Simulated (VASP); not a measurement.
A cell of Al₃V (space group I4/mmm) near equilibrium:

```xyz
4
Lattice="-1.8679 1.8679 4.1208 1.8679 -1.8679 4.1208 1.8679 1.8679 -4.1208" Properties=species:S:1:pos:R:3 pbc="T T T"
Al     0.0000     0.0000     4.1208
Al     0.0000     1.8679     2.0604
Al     1.8679     0.0000     2.0604
V      0.0000     0.0000     0.0000
```

Computed with PBEsol GGA, VASP's PBE PAW potentials (set 64) (plane waves; VASP).

```
run               ΔE (meV/atom)   σxx    σyy    σzz  largest shear component, with its sign (GPa)
----------------  -------------  ----  -----  -----  --------------------------------------------
as it is                    0.0  0.30   0.30   0.31                                          0.00
after one change           29.4  5.22  10.50  11.82                                          0.00
```
Stress is in GPa, positive when the cell is compressed.

Problem. Name the change that produced these shifts.
A) biaxial strain of -3.0 % in the yz plane
B) isotropic strain of -1.0 %
C) isotropic strain of +2.0 %

Solution. A, biaxial strain of -3.0 % in the yz plane

The structure comes from a computed database's Al3V entry (I4/mmm); how it stands against other phases isn't given here. The run is not spin-polarised, so no magnetic state was tried.
